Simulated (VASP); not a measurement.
# H10CO5 in VASP: a series of runs, part 2 of 2

VASP 6.6.1. Earlier steps stand in the parts before.

### 3 Single point, PBE

The input, INCAR:

```
SYSTEM = H10CO5
ALGO     = Normal         ! electronic algorithm
EDIFF    = 1E-6           ! SCF threshold, eV
ENCUT    = 520            ! plane-wave cutoff, eV
GGA      = PE             ! functional
ISIF     = 2              ! what is computed and relaxed
ISMEAR   = -1             ! smearing method
LASPH    = .TRUE.         ! aspherical terms in the spheres
LCHARG   = .FALSE.        ! write CHGCAR
LREAL    = Auto         
LWAVE    = .FALSE.        ! write WAVECAR
NBANDS   = 36             ! bands
NELM     = 80             ! most SCF steps
PREC     = Accurate       ! precision mode
SIGMA    = 0.02           ! smearing width, eV
```

The input, KPOINTS:

```
k-points
0
G
  1 1 1
  0 0 0
```

The input, POSCAR:

```
H10CO5
1.0
    5.6566530000      0.0000000000      0.0000000000
    0.0000000000      5.6566530000      0.0000000000
    0.0000000000      0.0000000000      5.6566530000
O H C
5 10 1
Direct
    0.8349637144      0.1255866322      0.4781449384
    0.7988646290      0.4174199832      0.8429366270
    0.5036724013      0.1327993780      0.1687216805
    0.0865706275      0.5093648134      0.4037369802
    0.3776968465      0.7398898253      0.8004733541
    0.9906918455      0.0839542394      0.4405785541
    0.7045862633      0.1244375428      0.3849803055
    0.8741388238      0.4292467648      0.6952874783
    0.6947394510      0.5679153379      0.8272913329
    0.4384925149      0.3100596766      0.1768536978
    0.5824468993      0.1379967978      0.0238126680
    0.1244021862      0.4559586738      0.5522877221
   -0.0561109193      0.4175260530      0.3812501845
    0.3609554979      1.0516996535      0.6114039521
    0.5277148872      0.7534667585      0.4530417545
    0.4148919865      0.8375447460      0.6067545596
```

Potentials or basis: VASP PAW PBE potentials, release 64 (O, H, C).

On the command line:

```console
$ cat potpaw_PBE.64/O/POTCAR potpaw_PBE.64/H/POTCAR potpaw_PBE.64/C/POTCAR > POTCAR
$ mpirun -np 1 vasp_gam > vasp.out
```

OUTCAR:

```text
SYSTEM = H10CO5
   EDIFF = 1E-6
   ENCUT = 520
   GGA = PE
   ISIF = 2
   ISMEAR = -1
   LASPH = .TRUE.
   LREAL = Auto
   NELM = 80
   PREC = Accurate

 ion  position               nearest neighbor table
   1  0.835  0.126  0.478-   7 0.91   6 0.94
   2  0.799  0.417  0.843-   8 0.94   9 1.04
   3  0.504  0.133  0.169-  11 0.93  10 1.07
   4  0.087  0.509  0.404-  12 0.92  13 0.97
   5  0.378  0.740  0.800-  16 1.25
   6  0.991  0.084  0.441-   1 0.94
   7  0.705  0.124  0.385-   1 0.91
   8  0.874  0.429  0.695-   2 0.94
   9  0.695  0.568  0.827-   2 1.04
  10  0.438  0.310  0.177-   3 1.07
  11  0.582  0.138  0.024-   3 0.93
  12  0.124  0.456  0.552-   4 0.92
  13  0.944  0.418  0.381-   4 0.97
  14  0.361  0.052  0.611-  16 1.25
  15  0.528  0.753  0.453-  16 1.18
  16  0.415  0.838  0.607-  15 1.18   5 1.25  14 1.25

  LATTYP: Found a simple cubic cell.
 ALAT       =     5.6566530000

  Lattice vectors:

 A1 = (   5.6566530000,   0.0000000000,   0.0000000000)
 A2 = (   0.0000000000,   5.6566530000,   0.0000000000)
 A3 = (   0.0000000000,   0.0000000000,   5.6566530000)

Analysis of symmetry for initial positions (statically):
=====================================================================
 Subroutine PRICEL returns:
 Original cell was already a primitive cell.

 Routine SETGRP: Setting up the symmetry group for a
 simple cubic supercell.

 Subroutine GETGRP returns: Found  1 space group operations
 (whereof  1 operations were pure point group operations)
 out of a pool of 48 trial point group operations.

The static configuration has the point symmetry C_1 .

Analysis of symmetry for dynamics (positions and initial velocities):
=====================================================================
 Subroutine PRICEL returns:
[... 134 lines left out ...]
  volume/ion in A,a.u.               =      11.31        76.34
  Fermi-wavevector in a.u.,A,eV,Ry     =   1.021722  1.930775 14.203344  1.043916
  Thomas-Fermi vector in A             =   2.155362
   LORBIT       =      0    0 simple, 1 ext, 2 COOP (PROOUT), +10 PAW based schemes
   GGA     = PE    functional components
   LHFCALC =     F    Hartree Fock is set to
   AEXX    =    0.0000 exact exchange contribution
   IVDW    =     0    specifies the selected vdW correction
   LEPSILON=     F    determine dielectric tensor
   LRPA    =     F    only Hartree local field effects (RPA)
 non-spin polarized calculation
  energy-cutoff  :      520.00
  volume of cell :      181.00
 maximum number of plane-waves:      2473
 NGX is ok and might be reduce to    42
   NGX = 21   NGY = 21   NGZ = 21

 number of electron      43.9999985 magnetization

 Free energy of the ion-electron system (eV)
  ---------------------------------------------------
  ext. energy  EPLUGINS =         0.00000000
  ---------------------------------------------------
  free energy    TOTEN  =       -78.31431227 eV

  energy without entropy =      -78.31431227  energy(sigma->0) =      -78.31431227

 E-fermi :  -2.9434     XC(G=0):  -6.5854

 val. band max:       -3.4757920042   @ k =   0.0000   0.0000   0.0000
 cond. band min:       0.0779247230   @ k =   0.0000   0.0000   0.0000
 fundamental gap:      3.5537167271
 Fermi energy:        -2.9434047624

 k-point     1 :       0.0000    0.0000    0.0000
  band No.  band energies     occupation
      1     -23.6194      2.00000
      2     -23.1138      2.00000
      3     -22.5902      2.00000
      4     -22.1503      2.00000
      5     -21.7701      2.00000
      6     -12.3343      2.00000
[... 26 lines left out ...]
     33       8.0155      0.00000
     34       8.0748      0.00000
 [bands above 34 left out]

------------------------ aborting loop because EDIFF is reached ----------------------------------------

  FORCE on cell =-STRESS in cart. coord.  units (eV):
  Direction    XX          YY          ZZ          XY          YZ          ZX
  --------------------------------------------------------------------------------------
  -------------------------------------------------------------------------------------
  Total        4.5385164     -5.7213996      6.8013706      3.2364219      0.1695523      2.2373872
  in kB       40.1740746    -50.6447285     60.2044244     28.6481842      1.5008447     19.8049208
  external PRESSURE =      16.5779235 kB  Pullay stress =       0.0000000 kB

 VOLUME and BASIS-vectors are now :
 -----------------------------------------------------------------------------
  energy-cutoff  :      520.00
  volume of cell :      181.00
      direct lattice vectors                 reciprocal lattice vectors
     5.656653000  0.000000000  0.000000000     0.176782985  0.000000000  0.000000000
     0.000000000  5.656653000  0.000000000     0.000000000  0.176782985  0.000000000
     0.000000000  0.000000000  5.656653000     0.000000000  0.000000000  0.176782985

 POSITION                                       TOTAL-FORCE (eV/Angst)
 -----------------------------------------------------------------------------------
      4.72310      0.71040      2.70470         2.079332      0.848842      5.029508
      4.51890      2.36120      4.76820        -2.327565      2.503139      1.638206
      2.84910      0.75120      0.95440        -2.751890      3.320818      2.132455
      0.48970      2.88130      2.28380         0.005798      1.568618     -2.672901
      2.13650      4.18530      4.52800         0.597691      0.048547     -2.144332
      5.60400      0.47490      2.49220         1.066260     -1.082345     -1.414295
[... 8 lines left out ...]
      2.98510      4.26210      2.56270        -1.316631      0.821702      1.053513
      2.34690      4.73770      3.43220         0.209786      1.439933      1.911019
 -----------------------------------------------------------------------------------
    total drift:                                0.003201     -0.000107     -0.000151

  FREE ENERGIE OF THE ION-ELECTRON SYSTEM (eV)
  ---------------------------------------------------
  free  energy   TOTEN  =       -78.3143122741 eV

  energy  without entropy=      -78.3143122741  energy(sigma->0) =      -78.31431227
```

stdout:

```text
POSCAR found type information on POSCAR O H C
 POSCAR found :  3 types and      16 ions
 scaLAPACK will be used
 LDA part: xc-table for (Slater+PW92), standard interpolation
 POSCAR, INCAR and KPOINTS ok, starting setup
 FFT: planning ... GRIDC
 FFT: planning ... GRID_SOFT
 FFT: planning ... GRID
 WAVECAR not read
 entering main loop
```

It took 17 s on 1 thread of Intel Xeon Platinum 8259CL at 2.50GHz (Skylake/Cascade Lake), shared host; peak memory 0.24 GiB.

What came out:

```yaml
Free_energy: -78.3143 eV
Pressure: 1.7 GPa
Largest_force: 5.508 eV/Å
Band_gap_on_the_k_mesh: 3.55 eV
```

Forces in eV/Å, atoms in the order of the input:
```
O    2.079  0.849  5.030
O   -2.328  2.503  1.638
O   -2.752  3.321  2.132
O    0.006  1.569 -2.673
O    0.598  0.049 -2.144
H    1.066 -1.082 -1.414
H   -2.942 -0.587 -3.902
H    0.669 -0.503 -1.424
H    0.949 -1.926  0.742
H    0.775 -3.018 -0.053
H    1.430  0.050 -2.295
H    1.585 -0.683  3.113
H   -0.633 -0.448 -0.841
H    0.605 -2.356 -0.873
H   -1.317  0.822  1.054
C    0.210  1.440  1.911
```

Caveat: the k points lie up to 1.11 Å⁻¹ apart.

### 4 Molecular dynamics, PBE

The input, INCAR:

```
SYSTEM = H10CO5
PREC = Accurate
ENCUT = 520
EDIFF = 1E-5
ISMEAR = -1
SIGMA = 0.02
LREAL = Auto
LASPH = .TRUE.
NELM = 80
ALGO = Normal
ISIF = 2
LWAVE = .FALSE.
LCHARG = .FALSE.
GGA = PE
NBANDS = 36
IBRION = 0
NSW = 40
POTIM = 0.5
TEBEG = 1500.0
TEEND = 1500.0
ISYM = 0
NELMIN = 4
RANDOM_SEED = 111109 0 0
MDALGO = 3
LANGEVIN_GAMMA = 20 20 20
```

The input, KPOINTS:

```
regular mesh
0
G
  1 1 1
  0 0 0
```

The input, POSCAR:

```
H10CO5
1.0
    5.6566530000      0.0000000000      0.0000000000
    0.0000000000      5.6566530000      0.0000000000
    0.0000000000      0.0000000000      5.6566530000
O H C
5 10 1
Direct
    0.7525363000     -0.0446500800      0.3574373900
    0.8492734900      0.5744539200      0.8981929800
    0.5092834500      0.3629170400      0.1835840700
    0.0962147000      0.5779685700      0.4618045000
    0.4984763500      0.9557916900      0.8900419800
    0.6758724800     -0.1133281900      0.2188479900
    0.7188037000      0.1247647200      0.3343702500
    0.9346393300      0.5353281000      0.7515177600
    0.7841105000      0.7309465200      0.8684117100
    0.6306533600      0.4397494400      0.0830545800
    0.4541271500      0.2367580000      0.0778793500
    0.2063089500      0.5124757900      0.3461914900
    0.0097812000      0.7052279100      0.3830412900
    0.3058723400      1.0088905700      0.5924041500
    0.4720497500      0.7198897000      0.6196133300
    0.4260561400      0.8934235100      0.6950078700
```

On the command line:

```console
$ cat potpaw_PBE.64/O/POTCAR potpaw_PBE.64/H/POTCAR potpaw_PBE.64/C/POTCAR > POTCAR
$ mpirun -np 1 vasp_gam > vasp.out
```

Wall time 5.6 min (1 thread of Intel Xeon Platinum 8259CL at 2.50GHz (Skylake/Cascade Lake), shared host); peak memory 0.26 GiB.

The path:
```csv
step,potential energy change (eV),largest force (eV/Å),pressure (GPa),volume (Å³),temperature (K)
1,0.0000,0.3012,-0.02,181.00,1474
2,0.0531,1.3164,0.51,181.00,1472
3,0.1881,2.4454,1.02,181.00,1430
4,0.3743,3.5924,1.52,181.00,1310
5,0.5202,3.9962,1.85,181.00,1260
6,0.6051,4.2353,2.14,181.00,1265
7,0.6129,3.8017,1.93,181.00,1306
8,0.5981,4.0005,1.38,181.00,1298
9,0.5969,4.0211,0.65,181.00,1247
10,0.6436,3.9723,-0.04,181.00,1205
11,0.7263,4.3112,-0.58,181.00,1196
12,0.8405,4.5845,-0.95,181.00,1195
13,0.9668,4.6729,-1.18,181.00,1185
14,1.0701,4.5602,-1.22,181.00,1135
15,1.1214,4.3137,-1.15,181.00,1083
16,1.1096,3.9229,-0.81,181.00,1151
17,1.0769,3.4673,-0.46,181.00,1238
18,1.0355,3.0414,-0.11,181.00,1245
19,1.0080,2.6532,0.20,181.00,1189
20,1.0151,2.4878,0.60,181.00,1196
21,1.0682,2.9029,1.18,181.00,1165
22,1.1636,3.4949,1.62,181.00,1113
23,1.2790,4.0574,1.87,181.00,1102
24,1.4045,4.3140,1.93,181.00,1052
25,1.4869,4.7710,1.81,181.00,972
26,1.4882,4.8431,1.48,181.00,976
27,1.4125,4.4207,0.90,181.00,1067
28,1.3442,4.4646,0.18,181.00,1088
29,1.3497,4.4239,-0.43,181.00,1078
30,1.4465,4.3671,-0.77,181.00,1070
31,1.5839,4.1839,-0.90,181.00,1013
32,1.7278,3.8299,-1.03,181.00,987
33,1.8456,3.5380,-1.18,181.00,965
34,1.9262,3.7450,-1.23,181.00,910
35,1.9578,3.8517,-1.19,181.00,858
36,1.9603,3.9269,-1.11,181.00,864
37,1.9331,3.9024,-0.86,181.00,886
38,1.9149,3.7421,-0.41,181.00,946
39,1.9027,3.3986,0.47,181.00,1020
40,1.9073,3.8688,1.65,181.00,991
```

Caveat: the k points lie up to 1.11 Å⁻¹ apart.
